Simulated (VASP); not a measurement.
# Ga3SbP2 (I-4m2) in VASP: single point with PBE

Aim: the single point of Ga3SbP2 with PBE.

Program: VASP 6.6.1. These are calculated values, not measurements. Logs are shortened: lines on timing, memory, paths and dates and some standing lists are left out, and cuts for length are marked.

## Step 1: The cell of the first run

The structure is tetragonal, space group I-4m2 (No. 119). The conventional cell has a = 4.057 Å, b = 4.057 Å, c = 17.240 Å, α = 90.00°, β = 90.00°, γ = 90.00°. P (site symmetry 2mm) has 4 Ga at 2.43 Å within 3.2 Å. Within 3.2 Å of Ga (site symmetry -4m2) lie 4 P at 2.43 Å. Within 3.2 Å of Ga (site symmetry 2mm) lie 2 P at 2.43 Å and 2 Sb at 2.61 Å. Within 3.4 Å of Sb (site symmetry -4m2) lie 4 Ga at 2.61 Å.

## Step 2: Single point, PBE

The input, INCAR:

```
PREC = Accurate
ENCUT = 500
EDIFF = 1E-6
ISMEAR = -1
SIGMA = 0.02
LREAL = False
LASPH = True
NELM = 120
ALGO = Normal
ISIF = 2
LWAVE = False
LCHARG = True
GGA = PE
LELF = True
LVHAR = True
NBANDS = 41
GGA_COMPAT = False
```

The input, KPOINTS:

```
Automatic mesh
0
Gamma
  8 8 8
```

The input, POSCAR:

```
Ga3SbP2
1.0
   -2.0283036980      2.0283036980      8.6200958923
    2.0283036980     -2.0283036980      8.6200958923
    2.0283036980      2.0283036980     -8.6200958923
P Ga Sb
2 3 1
Direct
    0.1728049395      0.1728049395      0.0000000000
    0.8271950605      0.8271950605      0.0000000000
    0.7500000000      0.2500000000      0.5000000000
    0.4043513480      0.9043513480      0.5000000000
    0.0956486520      0.5956486520      0.5000000000
    0.5000000000      0.5000000000      0.0000000000
```

Potentials or basis: VASP PAW PBE potentials, release 64 (P, Ga_d, Sb_d_GW).

Run with:

```sh
> cat potpaw_PBE.64/P/POTCAR potpaw_PBE.64/Ga_d/POTCAR potpaw_PBE.64/Sb_d_GW/POTCAR > POTCAR
> mpirun -np 1 vasp_std > vasp.out
```

OUTCAR:

```text
PREC = Accurate
   ENCUT = 500
   EDIFF = 1E-6
   ISMEAR = -1
   LREAL = False
   LASPH = True
   NELM = 120
   ISIF = 2
   GGA = PE

 ion  position               nearest neighbor table
   1  0.173  0.173  0.000-   5 2.43   5 2.43   3 2.43   3 2.43
   2  0.827  0.827  0.000-   4 2.43   4 2.43   3 2.43   3 2.43
   3  0.750  0.250  0.500-   2 2.43   1 2.43   2 2.43   1 2.43
   4  0.404  0.904  0.500-   2 2.43   2 2.43   6 2.61   6 2.61
   5  0.096  0.596  0.500-   1 2.43   1 2.43   6 2.61   6 2.61
   6  0.500  0.500  0.000-   5 2.61   4 2.61   5 2.61   4 2.61

  LATTYP: Found a body centered tetragonal cell.
 ALAT       =     4.0566073960
 C/A-ratio  =     4.2499039472

  Lattice vectors:

 A1 = (  -2.0283036980,   2.0283036980,   8.6200958923)
 A2 = (   2.0283036980,  -2.0283036980,   8.6200958923)
 A3 = (   2.0283036980,   2.0283036980,  -8.6200958923)

Analysis of symmetry for initial positions (statically):
=====================================================================
 Subroutine PRICEL returns:
 Original cell was already a primitive cell.

 Routine SETGRP: Setting up the symmetry group for a
 body centered tetragonal supercell.

 Subroutine GETGRP returns: Found  8 space group operations
 (whereof  8 operations were pure point group operations)
 out of a pool of 16 trial point group operations.

The static configuration has the point symmetry D_2d.

Analysis of symmetry for dynamics (positions and initial velocities):
=====================================================================
 Subroutine PRICEL returns:
 Original cell was already a primitive cell.

 Routine SETGRP: Setting up the symmetry group for a
 body centered tetragonal supercell.

 Subroutine GETGRP returns: Found  8 space group operations
 (whereof  8 operations were pure point group operations)
 out of a pool of 16 trial point group operations.

The dynamic configuration has the point symmetry D_2d.

 Subroutine INISYM returns: Found  8 space group operations
 (whereof  8 operations are pure point group operations),
 and found     1 'primitive' translations

----------------------------------------------------------------------------------------

                                     Primitive cell

  volume of cell :     141.8528

  direct lattice vectors                    reciprocal lattice vectors
    -2.028303698  2.028303698  8.620095892     0.000000000  0.246511408  0.058003995
     2.028303698 -2.028303698  8.620095892     0.246511408  0.000000000  0.058003995
     2.028303698  2.028303698 -8.620095892     0.246511408  0.246511408  0.000000000

  length of vectors
     9.084827185  9.084827185  9.084827185     0.253243633  0.253243633  0.348619776

  position of ions in fractional coordinates (direct lattice)
     0.172804939  0.172804939  0.000000000
     0.827195061  0.827195061  0.000000000
     0.750000000  0.250000000  0.500000000
     0.404351348  0.904351348  0.500000000
     0.095648652  0.595648652  0.500000000
     0.500000000  0.500000000  0.000000000

  ion indices of the primitive-cell ions
   primitive index   ion index
                 1           1
                 2           2
                 3           3
                 4           4
                 5           5
                 6           6

----------------------------------------------------------------------------------------

 KPOINTS: Automatic mesh

Automatic generation of k-mesh.
 Grid dimensions read from file:
 generate k-points for:    8    8    8

 Generating k-lattice:

  Cartesian coordinates                     Fractional coordinates (reciprocal lattice)
     0.000000000  0.030813926  0.007250499     0.125000000  0.000000000  0.000000000
     0.030813926  0.000000000  0.007250499     0.000000000  0.125000000  0.000000000
     0.030813926  0.030813926  0.000000000     0.000000000  0.000000000  0.125000000

  Length of vectors
     0.031655454  0.031655454  0.043577472

  Shift w.r.t. Gamma in fractional coordinates (k-lattice)
     0.000000000  0.000000000  0.000000000

 Subroutine IBZKPT returns following result:
 ===========================================

 Found     59 irreducible k-points:

 Following reciprocal coordinates:
            Coordinates               Weight
  0.000000  0.000000  0.000000      1.000000
  0.125000  0.000000  0.000000      8.000000
  0.250000  0.000000  0.000000      8.000000
  0.375000  0.000000  0.000000      8.000000
  0.500000  0.000000  0.000000      4.000000
  0.125000  0.125000  0.000000      8.000000
[... 16 lines left out ...]
  0.250000  0.125000  0.125000     16.000000
  0.375000  0.125000  0.125000      8.000000
 [... further k-points ...]
   k-points           NKPTS =     59   k-points in BZ     NKDIM =     59   number of bands    NBANDS=     41
   number of dos      NEDOS =    301   number of ions     NIONS =      6
   total plane-waves  NPLWV = 343000
   dimension x,y,z NGX =    70 NGY =   70 NGZ =   70
   dimension x,y,z NGXF=   140 NGYF=  140 NGZF=  140
   ions per type =               2   3   1
   NGX,Y,Z   is equivalent  to a cutoff of  12.81, 12.81, 12.81 a.u.
   NGXF,Y,Z  is equivalent  to a cutoff of  25.62, 25.62, 25.62 a.u.
 SYSTEM =  unknown system
   PREC   = accura    normal or accurate (medium, high low for compatibility)
   ISTART =      0    job   : 0-new  1-cont  2-samecut
   ICHARG =      2    charge: 1-file 2-atom 10-const
   ISPIN  =      1    spin polarized calculation?
   LNONCOLLINEAR =      F non collinear calculations
   LSORBIT =      F    spin-orbit coupling
   LASPH  =      T    aspherical Exc in radial PAW
   ENCUT  =  500.0 eV  36.75 Ry    6.06 a.u.  16.56 16.56 16.56*2*pi/ulx,y,z
   NELM   =    120;   NELMIN=  2; NELMDL= -5     # of ELM steps
   EDIFF  = 0.1E-05   stopping-criterion for ELM
   LREAL  =      F    real-space projection
   EDIFFG = 0.1E-04   stopping-criterion for IOM
   NSW    =      0    number of steps for IOM
   IBRION =     -1    ionic relax: 0-MD 1-quasi-New 2-CG
   NFREE  =      0    steps in history (QN), initial steepest desc. (CG)
   ISIF   =      2    stress and relaxation
   ISYM   =      2    0-nonsym 1-usesym 2-fastsym
   POTIM  = 0.5000    time-step for ionic-motion
   TEBEG  =    0.0;   TEEND  =   0.0 temperature during run
   PSTRESS=    0.0 pullay stress
   NELECT =      64.0000    total number of electrons
   NUPDOWN=      -1.0000    fix difference up-down
   EMIN   =  10.00;   EMAX   =-10.00  energy-range for DOS
   EFERMI =   0.00;   METHOD = LEGACY
   ISMEAR =    -1;   SIGMA  =   0.02  broadening in eV -4-tet -1-fermi 0-gaus
   EFERMI_NEDOS =   21; number of points for ismear=-14 and -15
   IALGO  =     38    algorithm
   IMIX   =      4    mixing-type and parameters
     AMIX     =   0.40;   BMIX     =  1.00
     AMIX_MAG =   1.60;   BMIX_MAG =  1.00
  volume/ion in A,a.u.               =      23.64       159.55
  Fermi-wavevector in a.u.,A,eV,Ry     =   1.255612  2.372763 21.450423  1.576562
  Thomas-Fermi vector in A             =   2.389360
   LORBIT       =      0    0 simple, 1 ext, 2 COOP (PROOUT), +10 PAW based schemes
   GGA     = PE    functional components
   LHFCALC =     F    Hartree Fock is set to
   AEXX    =    0.0000 exact exchange contribution
   IVDW    =     0    specifies the selected vdW correction
   LEPSILON=     F    determine dielectric tensor
   LRPA    =     F    only Hartree local field effects (RPA)
 non-spin polarized calculation
  energy-cutoff  :      500.00
  volume of cell :      141.85
 maximum number of plane-waves:      3679
 NGX is ok and might be reduce to    70
   NGX = 33   NGY = 33   NGZ = 33

 number of electron      63.9999989 magnetization

 Free energy of the ion-electron system (eV)
  ---------------------------------------------------
  ext. energy  EPLUGINS =         0.00000000
  ---------------------------------------------------
  free energy    TOTEN  =       -25.26593199 eV

  energy without entropy =      -25.26593133  energy(sigma->0) =      -25.26593166

 E-fermi :   4.4848     XC(G=0):  -9.5088

 val. band max:        4.3102294449   @ k =   0.0000   0.0000   0.0000
 cond. band min:       4.6393642247   @ k =   0.0000   0.0000   0.0000
 fundamental gap:      0.3291347798
 Fermi energy:         4.4848034348

 k-point     1 :       0.0000    0.0000    0.0000
  band No.  band energies     occupation
      1     -24.1258      2.00000
      2     -24.1258      2.00000
      3     -24.1197      2.00000
      4     -24.1111      2.00000
      5     -24.0929      2.00000
      6     -10.7823      2.00000
[... 33 lines left out ...]
     40       7.7974      0.00000
     41      11.3133      0.00000

 k-point     2 :       0.1250    0.0000    0.0000
  band No.  band energies     occupation
      1     -24.1262      2.00000
      2     -24.1257      2.00000
      3     -24.1186      2.00000
      4     -24.1107      2.00000
      5     -24.0932      2.00000
      6     -10.7800      2.00000
[... 33 lines left out ...]
     40       8.4513      0.00000
     41      10.4172      0.00000

 k-point     3 :       0.2500    0.0000    0.0000
  band No.  band energies     occupation
      1     -24.1273      2.00000
      2     -24.1257      2.00000
      3     -24.1164      2.00000
      4     -24.1090      2.00000
      5     -24.0940      2.00000
      6     -10.7758      2.00000
[... 33 lines left out ...]
     40       9.1204      0.00000
     41       9.9473      0.00000

 k-point     4 :       0.3750    0.0000    0.0000
  band No.  band energies     occupation
      1     -24.1283      2.00000
      2     -24.1256      2.00000
      3     -24.1150      2.00000
      4     -24.1065      2.00000
      5     -24.0948      2.00000
      6     -10.7748      2.00000
[... 825 lines left out ...]
     40       9.7024      0.00000
     41      10.0054      0.00000

 k-point    23 :       0.2500    0.1250    0.1250
  band No.  band energies     occupation
      1     -24.1282      2.00000
      2     -24.1271      2.00000
      3     -24.1098      2.00000
      4     -24.1063      2.00000
      5     -24.0961      2.00000
      6     -10.7771      2.00000
[... 33 lines left out ...]
     40       9.7040      0.00000
     41      10.9884      0.00000

 k-point    24 :       0.3750    0.1250    0.1250
  band No.  band energies     occupation
      1     -24.1287      2.00000
      2     -24.1271      2.00000
      3     -24.1094      2.00000
      4     -24.1050      2.00000
      5     -24.0964      2.00000
      6     -10.7796      2.00000
[... 33 lines left out ...]
     40       9.6656      0.00000
     41      10.8838      0.00000

 [... further k-points ...]

------------------------ aborting loop because EDIFF is reached ----------------------------------------

  FORCE on cell =-STRESS in cart. coord.  units (eV):
  Direction    XX          YY          ZZ          XY          YZ          ZX
  --------------------------------------------------------------------------------------
  -------------------------------------------------------------------------------------
  Total        0.0457096      0.0457096      0.0511371      0.0000000      0.0000000      0.0000000
  in kB        0.5162738      0.5162738      0.5775753      0.0000000      0.0000000      0.0000000
  external PRESSURE =       0.5367076 kB  Pullay stress =       0.0000000 kB

 VOLUME and BASIS-vectors are now :
 -----------------------------------------------------------------------------
  energy-cutoff  :      500.00
  volume of cell :      141.85
      direct lattice vectors                 reciprocal lattice vectors
    -2.028303698  2.028303698  8.620095892     0.000000000  0.246511408  0.058003995
     2.028303698 -2.028303698  8.620095892     0.246511408  0.000000000  0.058003995
     2.028303698  2.028303698 -8.620095892     0.246511408  0.246511408  0.000000000

 POSITION                                       TOTAL-FORCE (eV/Angst)
 -----------------------------------------------------------------------------------
      0.00000      0.00000      2.97919        -0.000000      0.000000      0.001441
      0.00000      0.00000     14.26100        -0.000000      0.000000     -0.001441
      0.00000      2.02830      4.31005         0.000000     -0.000000      0.000000
      2.02830      0.00000      6.97109        -0.000000      0.000000     -0.001102
      2.02830      0.00000      1.64900        -0.000000      0.000000      0.001102
      0.00000      0.00000      8.62010         0.000000     -0.000000      0.000000
 -----------------------------------------------------------------------------------
    total drift:                               -0.000000      0.000000      0.000000

  FREE ENERGIE OF THE ION-ELECTRON SYSTEM (eV)
  ---------------------------------------------------
  free  energy   TOTEN  =       -25.2659319871 eV

  energy  without entropy=      -25.2659313272  energy(sigma->0) =      -25.26593166
```

It took 25 min on 1 thread of AMD EPYC 7R13 (Zen 3), shared host; peak memory 0.9 GiB.

Results:

* Free energy: -25.2659 eV
* Pressure: 0.1 GPa
* Band gap on the k mesh: 0.33 eV

Caveat: semilocal functionals underestimate gaps, and a narrow one can read as zero; spin-orbit coupling is left out, which moves the levels of the heavy elements. A k mesh can miss the band edges.
